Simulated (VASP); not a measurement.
Data:

```yaml
crystal:
  lattice:
    - [1.58175, -2.76721, 0.00000]
    - [1.58175, 2.76721, 0.00000]
    - [0.00000, 0.00000, 3.53917]
  atoms:
    - { symbol: Zr, position: [0.00000, 0.00000, 0.00000] }
    - { symbol: B, position: [0.33333, 0.66667, 0.50000] }
    - { symbol: B, position: [0.69562, 0.36228, 0.50000] }
```

Calculation: PBE GGA, VASP's PBE PAW potentials (set 64) (plane waves; VASP). Numerical set-up: 520 eV cut-off, 10×10×8 Γ-centred mesh, first-order Methfessel-Paxton smearing of 0.10 eV, potentials Zr_sv B.

### Question
Predict the energy per atom (σ→0), largest force, band gap (on the k-mesh) with the smallest direct gap where there is one.

### Answer

| Item | Value |
|---|---|
| band gap (on the k-mesh) | none (metal, semimetal or under 0.01 eV) |
| energy per atom (σ→0) | -8.303 eV/atom |
| largest force | 1.385 eV/Å |

Total energies compare only between runs with the same potentials, cut-off and functional.

The compound is ZrB2 in the AlB2 type structure. The cell was not relaxed at this level, atoms are displaced from their ideal sites.
